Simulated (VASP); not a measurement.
VASP runs on Tb (space group P6_3/mmc) share one base input (PBE GGA, plane waves, VASP's PBE PAW potentials (set 64)) and change the settings named in each case.

### INCAR
```
# general
SYSTEM  = Tb
PREC    = Accurate
ENCUT   = 300
LREAL   = .False.
LASPH   = .True.

# electronic loop
EDIFF   = 1E-6
NELM    = 100
ALGO    = Normal
LMAXMIX = 6

# smearing
ISMEAR  = 1
SIGMA   = 0.1

# functional
GGA     = PE

# spin
ISPIN   = 2

# ions
ISIF    = 2

# output
LWAVE   = .False.
LCHARG  = .False.
LORBIT  = 11
```

KPOINTS:
```
kpoints
0
Gamma
  6 6 1
0 0 0
```

File POSCAR:
```
Tb
1
    3.6627190000     0.0000000000     0.0000000000
   -1.8313600000     3.1720080000     0.0000000000
    0.0000000000     0.0000000000    17.7754490000
Tb
6
Direct
  0.6666670000   0.3333330000   0.9172400000
  0.3333330000   0.6666670000   0.0827600000
  0.3333330000   0.6666670000   0.4172400000
  0.6666670000   0.3333330000   0.5827600000
  0.0000000000   0.0000000000   0.2500000000
  0.0000000000   0.0000000000   0.7500000000
```

POTCAR, in this order: Tb (PBE.64 set). Program: vasp_std. The INCAR's line for the spin-polarised start is left out here.

```csv
change,E(σ→0) (eV/atom),pressure (GPa),largest force (eV/Å),−TS (eV)
base run,-9.7003,13.62,1.260,-0.0043
"ENCUT = 240, ISPIN removed, the spin start removed, KPOINTS 6×6×6 Γ-centred mesh, POTCAR Tb_3 (PBE.64 set)",-4.5450,[?],[?],[?]
"ENCUT = 210, ISMEAR = -1, ISPIN removed, the spin start removed, SIGMA = 0.5, KPOINTS 4×4×4 Γ-centred mesh shifted by (0.5, 0.5, 0.5), POTCAR Tb_3 (PBE.64 set)",-4.6135,-0.90,0.079,-5.7311
"ENCUT = 150, ISPIN removed, the spin start removed, KPOINTS 2×2×2 Γ-centred mesh, POTCAR Tb_3 (PBE.64 set)",-5.2025,-10.59,0.005,-0.0078
```

**Question.** Fill in the missing entries.

**Answer.** 
- ENCUT = 240, ISPIN removed, the spin start removed, KPOINTS 6×6×6 Γ-centred mesh, POTCAR Tb_3 (PBE.64 set), pressure (GPa): -2.83
- ENCUT = 240, ISPIN removed, the spin start removed, KPOINTS 6×6×6 Γ-centred mesh, POTCAR Tb_3 (PBE.64 set), largest force (eV/Å): 0.062
- ENCUT = 240, ISPIN removed, the spin start removed, KPOINTS 6×6×6 Γ-centred mesh, POTCAR Tb_3 (PBE.64 set), −TS (eV): 0.0026

Energies of different potentials or functionals have different zeros.  The base run starts ferromagnetic, with the 4f electrons in the valence and no Hubbard U. Its 4f state wasn't checked against others and its mesh has one point along c, so its large force and pressure aren't properties of Tb. The Tb_3 runs keep the 4f electrons in the core and have no spin polarisation. The 2×2×2 mesh is too coarse for this metal, and at these low cutoffs the pressures can carry a Pulay error.

Left out are runs that ran out of time, are held back, or changed the cell or the kind of run, fixed moments of cells without a moment, rows past the twelfth, gaps on odd meshes, pressures of charged cells and columns that move by less than the noise.

The structure comes from a computed database's Tb entry. It is a six-layer close-packed stacking, not the two-layer hcp phase that terbium has at room temperature, though both have the space group P6_3/mmc. The cell was not relaxed at this level, forces remain on its atoms, its lattice was scaled by up to 2.5 %.
